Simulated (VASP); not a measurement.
Here is a VASP 6.6.1 calculation.

POSCAR

```
TlHSe2
1.0
    2.0095020000      3.3289770000     -0.0628360000
   -1.9632240000      3.3022580000     -0.0655960000
   -0.0105810000     -2.3405730000      6.7958710000
Se H Tl
2 1 1
Direct
    0.2358150000      0.2592740000      0.7283650000
    0.7924820000      0.7252730000      0.2936970000
    0.5225190000      0.4815530000      0.4920900000
    0.9895020000      0.0288550000      0.0152320000
```

INCAR.step1

```
SYSTEM = TlHSe2
PREC = Accurate ; ENCUT = 520
ISMEAR = -1 ; SIGMA = 0.1
LREAL = .False. ; LASPH = .True.
NELM = 100 ; NBANDS = 21
GGA = PE ; ALGO = Normal
EDIFF = 1E-4 ; LWAVE = .True.
LCHARG = .False.
```

Contents of INCAR.step2:

```
SYSTEM = TlHSe2
PREC = Accurate ; ENCUT = 520
EDIFF = 1E-7 ; ISMEAR = -1
SIGMA = 0.1 ; LREAL = .False.
LASPH = .True. ; NELM = 100
ALGO = Normal ; ISIF = 2
LWAVE = .False. ; LCHARG = .False.
METAGGA = R2SCAN ; LMIXTAU = .True.
NBANDS = 21 ; ISTART = 1
```

The input KPOINTS:

```
Automatic mesh
0
Gamma
  5 5 3
  0.5 0 0.5
```

Potentials or basis: VASP PAW PBE potentials, release 64 (Se, H, Tl_d).

Run with:

```bash
$ cat potpaw_PBE.64/Se/POTCAR potpaw_PBE.64/H/POTCAR potpaw_PBE.64/Tl_d/POTCAR > POTCAR
$ cp INCAR.step1 INCAR
$ mpirun -np 1 vasp_std > vasp.out
$ cp INCAR.step2 INCAR
$ mpirun -np 1 vasp_std > vasp.out
```

Problem. What does it give for the pressure?

Solution. -5.1 GPa.

Problem. Predict the largest force.

Solution. 0.704 eV/Å.

Problem. Estimate the band gap on the k mesh.

Solution. None (metal or under the smearing width).

Forces in eV/Å, atoms in the order of the input:
```
Se  -0.242 -0.040  0.660
Se  -0.046 -0.031  0.055
H    0.001  0.194 -0.279
Tl   0.288 -0.122 -0.436
```

Caveat: the k mesh is coarse (spacing up to 0.38 Å⁻¹), so the values aren't converged; the PAW data sets were made with another functional, which shifts forces and pressure a little. Spin-orbit coupling is left out, which matters for the levels of Tl.

Run time: the r2SCAN single point behind this (4 atoms in its input) took 2.9 min of wall time on one MPI rank of Intel Xeon 6975P-C (Granite Rapids). The host was shared with other jobs, which can slow a run.
